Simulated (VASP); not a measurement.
## BaY: structure and properties in VASP

Aim: relax BaY, then compute properties on the relaxed cell. The steps: relaxing cell and atoms (revPBE), second relaxation, density, ELF and potential (revPBE), band structure (revPBE), density of states (revPBE), bands along the symmetry lines (revPBE + SOC), volume scan with revPBE, fit for revPBE and bands along the symmetry lines (revPBE), changed input. The cell is invented: other elements were put on sites of a known structure type. It may not be a known or stable phase. Left out of this account: 1 further run (elastic: elastic constants of a metal on too coarse a mesh).

Method: revPBE; plane waves and PAW (Ba_sv, Y_sv), in the first sound run; inputs show where later runs differ, in VASP 6.6.1.

### 1. Starting point

Before any relaxation, the start is as follows. It takes space group P4/mmm (No. 123, tetragonal). The conventional cell has a = 4.256 Å, b = 4.256 Å, c = 4.475 Å, α = 90.00°, β = 90.00°, γ = 90.00°. Ba has 8 Y at 3.75 Å nearest. Nearest to Y lie 8 Ba at 3.75 Å. Farther neighbours are not listed.

### 2. Relaxing cell and atoms (revPBE)

Properties are meant for the cell that this level of theory prefers, so cell and atoms are relaxed first (ISIF = 3) until forces and stress are small; EDIFFG sets the threshold. revPBE by itself binds more weakly than PBE and expands cells; dispersion terms fitted to it are the larger for that.

The input, INCAR:

```
SYSTEM = BaY
PREC = Accurate
ENCUT = 400
EDIFF = 1E-06
NELM = 100
ISMEAR = 1
SIGMA = 0.2
LREAL = .FALSE.
ALGO = Normal
GGA = RE
LORBIT = 11
LWAVE = .FALSE.
LCHARG = .FALSE.
IBRION = 2
NSW = 60
ISIF = 3
EDIFFG = -0.01
```

The input, POSCAR:

```
BaY
1.0
    4.2556898000      0.0000000000      0.0000000000
    0.0000000000      4.2556898000      0.0000000000
    0.0000000000      0.0000000000      4.4754226500
Ba Y
1 1
Direct
    0.0000000000      0.0000000000      0.0000000000
    0.5000000000      0.5000000000      0.5000000000
```

The input, KPOINTS:

```
Automatic mesh
0
Gamma
5 5 5
0 0 0
```

The projector-augmented-wave data sets are Ba_sv and Y_sv (PBE family, release 64).

Started as:

```
$ mpirun -np 1 vasp_std
```

The program printed:

```text
[banner, memory and clock lines left out]
running    1 mpi-ranks, on    1 nodes
 distrk:  each k-point on    1 cores,    1 groups
 distr:  one band on    1 cores,    1 groups

 POSCAR found type information on POSCAR BaY
 POSCAR found :  2 types and       2 ions
|                                                                             |
|               ----> ADVICE to this user running VASP <----                  |
|                                                                             |
|     You enforced a specific xc type in the INCAR file but a different       |
|     [... a line on the potential file left out ...]
|     I HOPE YOU KNOW WHAT YOU ARE DOING!                                     |
|                                                                             |

 LDA part: xc-table for (Slater+PW92), standard interpolation
 POSCAR, INCAR and KPOINTS ok, starting setup
 FFT: planning ... GRIDC
 FFT: planning ... GRID_SOFT
 FFT: planning ... GRID
 WAVECAR not read
 entering main loop
       N       E                     dE             d eps       ncg     rms          rms(c)
DAV:   1     0.977286833361E+02    0.97729E+02   -0.86808E+03   504   0.107E+03
DAV:   2    -0.145198356425E+01   -0.99181E+02   -0.98204E+02   704   0.237E+02
DAV:   3    -0.774413154935E+01   -0.62921E+01   -0.61425E+01   842   0.463E+01
DAV:   4    -0.790442292536E+01   -0.16029E+00   -0.16025E+00   668   0.698E+00
DAV:   5    -0.790885122123E+01   -0.44283E-02   -0.44280E-02   722   0.857E-01    0.168E+01
DAV:   6    -0.714831402651E+01    0.76054E+00   -0.20807E+00   594   0.574E+00    0.120E+01
DAV:   7    -0.713826208270E+01    0.10052E-01   -0.14748E+00   684   0.458E+00    0.257E+00
DAV:   8    -0.711740937310E+01    0.20853E-01   -0.50092E-01   612   0.302E+00    0.178E+00
DAV:   9    -0.711271880969E+01    0.46906E-02   -0.89181E-02   606   0.142E+00    0.115E+00
DAV:  10    -0.711131212614E+01    0.14067E-02   -0.69119E-03   600   0.458E-01    0.186E-01
DAV:  11    -0.711141147080E+01   -0.99345E-04   -0.13462E-03   670   0.186E-01    0.483E-02
DAV:  12    -0.711139664016E+01    0.14831E-04   -0.65991E-05   626   0.465E-02    0.257E-02
DAV:  13    -0.711139392247E+01    0.27177E-05   -0.93454E-06   676   0.185E-02    0.117E-02
DAV:  14    -0.711139252867E+01    0.13938E-05   -0.29010E-06   516   0.933E-03    0.466E-03
DAV:  15    -0.711139205490E+01    0.47377E-06   -0.51020E-07   264   0.549E-03
   1 F= -.71113921E+01 E0= -.71130514E+01  d E =-.711139E+01
 curvature:   0.00 expect dE= 0.000E+00 dE for cont linesearch  0.000E+00
 trial: gam= 0.00000 g(F)=  0.000E+00 g(S)=  0.106E+00 ort = 0.000E+00 (trialstep = 0.100E+01)
 search vector abs. value=  0.106E+00
 bond charge predicted
       N       E                     dE             d eps       ncg     rms          rms(c)
DAV:   1    -0.824088212611E+01   -0.11295E+01   -0.25299E+01   672   0.375E+01    0.639E+00
DAV:   2    -0.734322319508E+01    0.89766E+00   -0.33823E+00   630   0.121E+01    0.336E+00
DAV:   3    -0.712152954457E+01    0.22169E+00   -0.23921E+00   780   0.828E+00    0.224E+00
DAV:   4    -0.713603836643E+01   -0.14509E-01   -0.12789E-01   626   0.196E+00    0.141E+00
DAV:   5    -0.717365250881E+01   -0.37614E-01   -0.90699E-02   618   0.181E+00    0.237E-01
DAV:   6    -0.717304318745E+01    0.60932E-03   -0.77560E-03   730   0.384E-01    0.220E-01
DAV:   7    -0.717465498136E+01   -0.16118E-02   -0.20926E-03   702   0.262E-01    0.644E-02
DAV:   8    -0.717471149415E+01   -0.56513E-04   -0.92777E-04   852   0.172E-01    0.665E-02
DAV:   9    -0.717479112694E+01   -0.79633E-04   -0.15296E-04   504   0.996E-02    0.220E-02
DAV:  10    -0.717479129278E+01   -0.16584E-06   -0.22700E-05   624   0.221E-02    0.107E-02
DAV:  11    -0.717479091348E+01    0.37930E-06   -0.78651E-07   396   0.528E-03
   2 F= -.71747909E+01 E0= -.71743988E+01  d E =-.633989E-01
[...]
3 F= -.71784365E+01 E0= -.71774890E+01  d E =-.670444E-01
[...]
4 F= -.71784569E+01 E0= -.71775516E+01  d E =-.670649E-01
[...]
5 F= -.71792048E+01 E0= -.71784451E+01  d E =-.747856E-03
[...]
6 F= -.71808839E+01 E0= -.71804440E+01  d E =-.242695E-02
[...]
7 F= -.71811124E+01 E0= -.71807859E+01  d E =-.265544E-02
 curvature:  -3.47 expect dE=-0.665E-03 dE for cont linesearch -0.550E-03
 ZBRENT: bracketing found
 ZBRENT: interpolating
 opt :   7.6104  next Energy=    -7.181631 (dE=-0.317E-02)
 bond charge predicted
       N       E                     dE             d eps       ncg     rms          rms(c)
DAV:   1    -0.719453189270E+01   -0.13419E-01   -0.10274E+00   504   0.777E+00    0.727E-01
DAV:   2    -0.718549694046E+01    0.90350E-02   -0.22895E-02   558   0.960E-01    0.336E-01
DAV:   3    -0.718161851793E+01    0.38784E-02   -0.86497E-03   624   0.674E-01    0.121E-01
DAV:   4    -0.718159395623E+01    0.24562E-04   -0.43376E-04   688   0.116E-01    0.450E-02
DAV:   5    -0.718159720490E+01   -0.32487E-05   -0.40256E-05   672   0.391E-02    0.108E-02
DAV:   6    -0.718159707681E+01    0.12809E-06   -0.31348E-06   402   0.127E-02
   8 F= -.71815971E+01 E0= -.71813032E+01  d E =-.314016E-02
 curvature:  -3.27 expect dE=-0.170E-04 dE for cont linesearch -0.719E-05
 trial: gam=-0.04430 g(F)=  0.756E-62 g(S)=  0.521E-05 ort = 0.405E-04 (trialstep = 0.237E+01)
 search vector abs. value=  0.309E-05
 reached required accuracy - stopping structural energy minimisation
```

The job ended after 42 s (1 MPI rank of AMD EPYC 9R14 (Zen 4), shared host; peak memory 0.15 GiB).

Lines that name or quote the potential files are left out of all logs, and their timing lines are given in words.

OUTCAR, selected parts (step 2):

```text
ion  position               nearest neighbor table
   1  0.000  0.000  0.000-   2 3.75   2 3.75   2 3.75   2 3.75   2 3.75   2 3.75   2 3.75   2 3.75

  LATTYP: Found a simple tetragonal cell.
 ALAT       =     4.2556898000
 C/A-ratio  =     1.0516327224

 Subroutine GETGRP returns: Found 16 space group operations
 (whereof 16 operations were pure point group operations)

The static configuration has the point symmetry D_4h.

 Found     18 irreducible k-points:

   k-points           NKPTS =     18   k-points in BZ     NKDIM =     18   number of bands    NBANDS=     14

   dimension x,y,z NGX =    28 NGY =   28 NGZ =   30
   dimension x,y,z NGXF=    56 NGYF=   56 NGZF=   60

   ENCUT  =  400.0 eV  29.40 Ry    5.42 a.u.   6.94  6.94  7.30*2*pi/ulx,y,z

   NELECT =      21.0000    total number of electrons

 k-points in reciprocal lattice and weights: Automatic mesh
   0.00000000  0.00000000  0.00000000       0.008
   0.20000000  0.00000000  0.00000000       0.032
   0.40000000  0.00000000  0.00000000       0.032
   0.20000000  0.20000000  0.00000000       0.032
   0.40000000  0.20000000  0.00000000       0.064
   0.40000000  0.40000000  0.00000000       0.032
   0.00000000  0.00000000  0.20000000       0.016
   0.20000000  0.00000000  0.20000000       0.064
   0.40000000  0.00000000  0.20000000       0.064
[...]
0.40000000  0.20000000  0.40000000       0.128
   0.40000000  0.40000000  0.40000000       0.064

 average (electrostatic) potential at core
       1 -37.9020       2 -39.6937

 E-fermi :   2.3613

 k-point     1 :       0.0000    0.0000    0.0000
  band No.  band energies     occupation
    ...
      7     -10.8226      2.00000
      8     -10.8226      2.00000
      9      -1.2376      2.00000
     10       1.3894      2.00000
     11       1.3922      2.00000
     12       3.8756     -0.00000
     13       3.8756     -0.00000
     14       3.8839     -0.00000

 k-point     2 :       0.2000    0.0000    0.0000
  band No.  band energies     occupation
    ...
      7     -10.8192      2.00000
      8     -10.8173      2.00000
      9      -0.7836      2.00000
     10       1.6313      2.00000
     11       1.6395      2.00000
     12       3.7952     -0.00000
     13       3.8030     -0.00000
     14       4.0307     -0.00000

 k-point     3 :       0.4000    0.0000    0.0000
  band No.  band energies     occupation
    ...
      7     -10.8106      2.00000
      8     -10.8086      2.00000
      9       0.3578      2.00000
     10       1.5374      2.00000
     11       2.2829      1.61057
     12       3.7629     -0.00000
     13       3.7650     -0.00000
     14       3.7691     -0.00000

  Total        0.0103141      0.0103141     -0.0018487      0.0000000      0.0000000      0.0000000
  in kB        0.1826983      0.1826983     -0.0327469      0.0000000      0.0000000      0.0000000
  external PRESSURE =       0.1108832 kB  Pullay stress =       0.0000000 kB

  energy-cutoff  :      400.00
  volume of cell :       90.45
      direct lattice vectors                 reciprocal lattice vectors
     4.486777373  0.000000000 -0.000000000     0.222877116  0.000000000 -0.000000000
     0.000000000  4.486777373  0.000000000    -0.000000000  0.222877116 -0.000000000
     0.000000000  0.000000000  4.493035203     0.000000000 -0.000000000  0.222566696

 POSITION                                       TOTAL-FORCE (eV/Angst)
 -----------------------------------------------------------------------------------
      0.00000      0.00000      0.00000        -0.000000     -0.000000      0.000000
      2.24339      2.24339      2.24652         0.000000      0.000000      0.000000
 -----------------------------------------------------------------------------------
    total drift:                                0.000000      0.000000      0.000000

  FREE ENERGIE OF THE ION-ELECTRON SYSTEM (eV)
  ---------------------------------------------------
  free  energy   TOTEN  =        -7.1815970768 eV

  energy  without entropy=       -7.1807153869  energy(sigma->0) =       -7.18130318

 reached required accuracy - stopping structural energy minimisation

 total charge
# of ion       s       p       d       f       tot
--------------------------------------------------
    1        2.067   5.538   0.386   0.000   7.990
    2        2.286   6.124   0.757   0.002   9.170
--------------------------------------------------
tot          4.353  11.661   1.143   0.002  17.160

[... 3 further parts left out ...]
```

CONTCAR:

```
BaY
   1.00000000000000
     4.4867773730188443    0.0000000000000000   -0.0000000000000000
     0.0000000000000000    4.4867773730188443    0.0000000000000000
     0.0000000000000000    0.0000000000000000    4.4930352027420808
  Ba              Y
     1     1
Direct
     0.0000000000000000    0.0000000000000000    0.0000000000000000
     0.5000000000000000    0.5000000000000000    0.5000000000000000
```

This run has no spin polarisation. Its electron count is odd, so without a moment it is a metal by construction. The k-mesh is coarse for a metal. Harder data sets than Ba_sv exist (the GW ones), and pressures, volumes and forces can shift noticeably with them. The PAW data sets were made with PBE, which is usual practice but a small mismatch for other functionals. After so large a change of volume the plane waves of the start cell no longer fit, so the final stress carries a basis-set error. The run keeps the 16 symmetry operations of its start, so it cannot find a distortion of lower symmetry.

The steps of the relaxation:

```tsv
step	energy less that of the first step (eV)	largest force (eV/Å)	pressure (GPa)	volume (Å³)
1	0.0000	0.0000	2.37	81.05
2	-0.0634	0.0000	0.48	88.30
3	-0.0670	0.0000	-0.06	90.87
4	-0.0671	0.0000	-0.01	90.67
5	-0.0678	0.0000	-0.01	90.65
6	-0.0695	0.0000	0.00	90.56
7	-0.0697	0.0000	0.04	90.34
8	-0.0702	0.0000	0.01	90.45
```

```tsv
conventional cell, symmetrised	before	after	change
a (Å)	4.256	4.489	+5.5 %
b (Å)	4.256	4.489	+5.5 %
c (Å)	4.475	4.489	+0.3 %
volume (Å³/atom)	40.53	45.23	+11.6 %
```

The relaxed structure:

```
Ba Y
1.0
     4.48678    0.00000    0.00000
     0.00000    4.48678    0.00000
     0.00000    0.00000    4.49304
Ba Y
1 1
Direct
  0.00000 0.00000 0.00000
  0.50000 0.50000 0.50000
```

Numbers from this step:

- electrons: 21
- bands: 14
- irreducible k points: 18
- symmetry operations: 16
- free energy (TOTEN): -7.182 eV
- energy at zero smearing: -7.181 eV
- Fermi energy: 2.361 eV
- pressure: 0.01109 GPa
- metallic: yes
- SCF cycles over all ionic steps: 71

It ends with forces that vanish by symmetry and a pressure of 0.01 GPa.

### 3. Second relaxation

A relaxation keeps the plane waves of the cell it began with, so it is repeated from the new cell, on a basis made for it.

INCAR is that of step 2.

The input, POSCAR:

```
BaY
1.0
    4.4888633200      0.0000000000      0.0000000000
    0.0000000000      4.4888633200      0.0000000000
    0.0000000000      0.0000000000      4.4888633200
Ba Y
1 1
Direct
    0.0000000000      0.0000000000      0.0000000000
    0.5000000000      0.5000000000      0.5000000000
```

KPOINTS is that of step 2.

The relaxed cell was symmetrised before this step.

Started as:

```
$ mpirun -np 1 vasp_std
```

The program printed:

```text
[banner, memory and clock lines left out]
running    1 mpi-ranks, on    1 nodes
 distrk:  each k-point on    1 cores,    1 groups
 distr:  one band on    1 cores,    1 groups

 POSCAR found type information on POSCAR BaY
 POSCAR found :  2 types and       2 ions
 [... a notice as in an earlier step ...]

 LDA part: xc-table for (Slater+PW92), standard interpolation
 POSCAR, INCAR and KPOINTS ok, starting setup
 FFT: planning ... GRIDC
 FFT: planning ... GRID_SOFT
 FFT: planning ... GRID
 WAVECAR not read
 entering main loop
       N       E                     dE             d eps       ncg     rms          rms(c)
DAV:   1     0.103594806789E+03    0.10359E+03   -0.83889E+03   280   0.106E+03
DAV:   2    -0.107586285536E+01   -0.10467E+03   -0.10366E+03   416   0.236E+02
DAV:   3    -0.783959699743E+01   -0.67637E+01   -0.66289E+01   420   0.486E+01
DAV:   4    -0.804228203870E+01   -0.20269E+00   -0.20264E+00   404   0.722E+00
DAV:   5    -0.804549828234E+01   -0.32162E-02   -0.32162E-02   378   0.827E-01    0.156E+01
DAV:   6    -0.722216501912E+01    0.82333E+00   -0.22449E+00   334   0.564E+00    0.114E+01
DAV:   7    -0.721104074167E+01    0.11124E-01   -0.16215E+00   380   0.444E+00    0.267E+00
DAV:   8    -0.719332263012E+01    0.17718E-01   -0.62035E-01   340   0.312E+00    0.208E+00
DAV:   9    -0.718467738127E+01    0.86452E-02   -0.14612E-01   334   0.170E+00    0.129E+00
DAV:  10    -0.718259917663E+01    0.20782E-02   -0.11708E-02   346   0.544E-01    0.181E-01
DAV:  11    -0.718270989480E+01   -0.11072E-03   -0.17093E-03   398   0.203E-01    0.572E-02
DAV:  12    -0.718267970878E+01    0.30186E-04   -0.11374E-04   346   0.519E-02    0.328E-02
DAV:  13    -0.718267180989E+01    0.78989E-05   -0.39130E-05   428   0.310E-02    0.109E-02
DAV:  14    -0.718267093355E+01    0.87634E-06   -0.15112E-06   230   0.684E-03
   1 F= -.71826709E+01 E0= -.71823789E+01  d E =-.718267E+01
 curvature:   0.00 expect dE= 0.000E+00 dE for cont linesearch  0.000E+00
 trial: gam= 0.00000 g(F)=  0.000E+00 g(S)=  0.222E-05 ort = 0.000E+00 (trialstep = 0.100E+01)
 search vector abs. value=  0.222E-05
 reached required accuracy - stopping structural energy minimisation
```

Run time: 6.6 s. Hardware: 1 MPI rank; peak memory 0.14 GiB.

Parts of OUTCAR (step 3):

```text
  LATTYP: Found a simple cubic cell.
 ALAT       =     4.4888633200

 Subroutine GETGRP returns: Found 48 space group operations
 (whereof 48 operations were pure point group operations)

The static configuration has the point symmetry O_h .

 Found     10 irreducible k-points:

   k-points           NKPTS =     10   k-points in BZ     NKDIM =     10   number of bands    NBANDS=     14

   dimension x,y,z NGX =    30 NGY =   30 NGZ =   30
   dimension x,y,z NGXF=    60 NGYF=   60 NGZF=   60

   ENCUT  =  400.0 eV  29.40 Ry    5.42 a.u.   7.32  7.32  7.32*2*pi/ulx,y,z

   NELECT =      21.0000    total number of electrons

 E-fermi :   2.3613

 k-point     1 :       0.0000    0.0000    0.0000
  band No.  band energies     occupation
    ...
      7     -10.8234      2.00000
      8     -10.8234      2.00000
      9      -1.2373      2.00000
     10       1.3907      2.00000
     11       1.3907      2.00000
     12       3.8783     -0.00000
     13       3.8783     -0.00000
     14       3.8783     -0.00000

 k-point     2 :       0.2000    0.0000    0.0000
  band No.  band energies     occupation
    ...
      7     -10.8181      2.00000
      8     -10.8181      2.00000
      9      -0.7836      2.00000
     10       1.6318      2.00000
     11       1.6381      2.00000
     12       3.7987     -0.00000
     13       3.7987     -0.00000
     14       4.0331     -0.00000

  Total        0.0055367      0.0055367      0.0055367      0.0000000     -0.0000000      0.0000000
  in kB        0.0980736      0.0980736      0.0980736      0.0000000     -0.0000000      0.0000000
  external PRESSURE =       0.0980736 kB  Pullay stress =       0.0000000 kB

  energy-cutoff  :      400.00
  volume of cell :       90.45
      direct lattice vectors                 reciprocal lattice vectors
     4.488863320  0.000000000  0.000000000     0.222773546  0.000000000  0.000000000
     0.000000000  4.488863320  0.000000000     0.000000000  0.222773546  0.000000000
     0.000000000  0.000000000  4.488863320     0.000000000  0.000000000  0.222773546

 POSITION                                       TOTAL-FORCE (eV/Angst)
 -----------------------------------------------------------------------------------
      0.00000      0.00000      0.00000         0.000000      0.000000      0.000000
      2.24443      2.24443      2.24443         0.000000      0.000000      0.000000
 -----------------------------------------------------------------------------------
    total drift:                                0.000000      0.000000      0.000000

  FREE ENERGIE OF THE ION-ELECTRON SYSTEM (eV)
  ---------------------------------------------------
  free  energy   TOTEN  =        -7.1826709336 eV

  energy  without entropy=       -7.1817949154  energy(sigma->0) =       -7.18237893

 total charge
# of ion       s       p       d       f       tot
--------------------------------------------------
    1        2.067   5.538   0.386   0.000   7.990
    2        2.286   6.124   0.757   0.002   9.170
--------------------------------------------------
tot          4.353  11.662   1.143   0.002  17.160

[... 1 part as in an earlier step ...]

[... 7 further parts left out ...]
```

The run keeps the 48 symmetry operations of its start, so it cannot find a distortion of lower symmetry.

Little changed from the start: no atom moved by 0.005 Å and no cell edge by 0.1 %.

Numbers from this step:

| Quantity | Value |
| --- | --- |
| irreducible k points | 10 |
| symmetry operations | 48 |
| free energy (TOTEN) | -7.183 eV |
| energy at zero smearing | -7.182 eV |
| pressure | 0.009807 GPa |
| SCF cycles over all ionic steps | 14 |

It ends with forces that vanish by symmetry and a pressure of 0.01 GPa. The volume moved by under 0.01 %: the run met its threshold at the first step.

(Part 1 of 4 ends here.)

[Lines on the potential files, build, host, timing and source positions are cut from VASP's logs without a mark.]

[Logs are printed without paths, hosts, clocks, repeated set-up lines and the standing remarks that a program may print on its own settings, such as how far it seeks lower states.]

[Hosts, paths, dates, database ids (printed as entryN), source tags and the programs' standing remarks are cut or masked in the printed files.]

[A measured line is paired with the nearest computed mode of its activity, which favours agreement.]

[In band tables of VASP the shares of atoms and orbitals are scaled to a sum of 1 inside the atoms' spheres.]
